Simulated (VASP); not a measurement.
Here is the system:

```xyz
2
Lattice="2.7594 0.0000 0.0000 0.0000 2.7594 0.0000 0.0000 0.0000 2.7594" Properties=species:S:1:pos:R:3 pbc="T T T"
Cr     0.0000     0.0000     0.0000
Cr     1.3797     1.3797     1.3797
```

These are LDA (Ceperley-Alder, Perdew-Zunger), VASP's LDA PAW potentials (set 64) (plane waves; VASP) values and carry that method's errors. Numerical set-up: 500 eV cut-off, 13×13×13 Γ-centred mesh, first-order Methfessel-Paxton smearing of 0.10 eV, potentials Cr_pv.

Energy and stress use the plane-wave basis of the starting cell.

Problem. The ions, cell shape and volume at an external pressure of 20.0 GPa are relaxed. What does this cell relax into?

Solution. 
```xyz
2
Lattice="2.7344 0.0000 0.0000 0.0000 2.7344 0.0000 0.0000 0.0000 2.7344" Properties=species:S:1:pos:R:3 pbc="T T T"
Cr     0.0000     0.0000     0.0000
Cr     1.3672     1.3672     1.3672
```
Space group Im-3m (229), at a tolerance of 0.03 Å.

Problem. How do energy and volume change from the first to the last step?

Solution. The energy (σ→0) changes by +26.5 meV/atom and the volume by -2.7 %, in 5 ionic steps.

```
step  E(σ→0) (eV)  max force (eV/Å)  pressure (GPa)  volume (Å³)
----  -----------  ----------------  --------------  -----------
1        -21.2332             0.000            9.95        21.01
2        -20.8850             0.000           50.63        19.07
3        -21.1822             0.000           19.44        20.46
4        -21.1788             0.000           20.37        20.43
5        -21.1802             0.000           20.02        20.44
```

The crystal is bcc Cr in its two-atom cubic cell, run without magnetic order, though real Cr is antiferromagnetic at low temperature and ambient pressure. This run relaxes it under an external pressure of 20 GPa. Symmetry was kept, so distortions that lower it aren't found. The run is not spin-polarised, so no magnetic state was tried.
